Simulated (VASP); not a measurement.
OSZICAR of a VASP run on Sn (beta):

### OSZICAR
```
       N       E                     dE             d eps       ncg     rms          rms(c)
DAV:   1     0.197530826119E+03    0.19753E+03   -0.14459E+04 10104   0.230E+03
DAV:   2     0.996166310675E+01   -0.18757E+03   -0.18550E+03 10092   0.434E+02
DAV:   3    -0.709665454758E+01   -0.17058E+02   -0.16895E+02 11606   0.136E+02
DAV:   4    -0.760328448109E+01   -0.50663E+00   -0.50536E+00 11462   0.258E+01
DAV:   5    -0.762268809892E+01   -0.19404E-01   -0.19403E-01 13642   0.464E+00    0.230E+00
DAV:   6    -0.760732954750E+01    0.15359E-01   -0.34222E-02 13030   0.287E+00    0.129E+00
DAV:   7    -0.760369696244E+01    0.36326E-02   -0.21624E-02 13098   0.223E+00    0.164E-01
DAV:   8    -0.760365656281E+01    0.40400E-04   -0.20650E-03 11636   0.672E-01    0.344E-02
DAV:   9    -0.760366616615E+01   -0.96033E-05   -0.61826E-05 13060   0.839E-02    0.134E-02
DAV:  10    -0.760366466036E+01    0.15058E-05   -0.75549E-06 12366   0.389E-02    0.217E-03
DAV:  11    -0.760366469010E+01   -0.29743E-07   -0.36782E-07  9804   0.841E-03
   1 F= -.76036647E+01 E0= -.76036168E+01  d E =-.143708E-03
```

Task: Which electronic solver shows in the log?

Result: It is blocked Davidson (ALGO = Normal, or the opening steps of other solvers). The INCAR had ALGO = Normal.

Task: Can the final energy be trusted as converged?

Result: The run converged. It stopped with EDIFF = 1E-7, NELM = 100 (PBE GGA, plane waves, VASP's PBE PAW potentials (set 64)).

The compound is Sn in the beta structure. This cell was strained or had an atom moved on purpose.
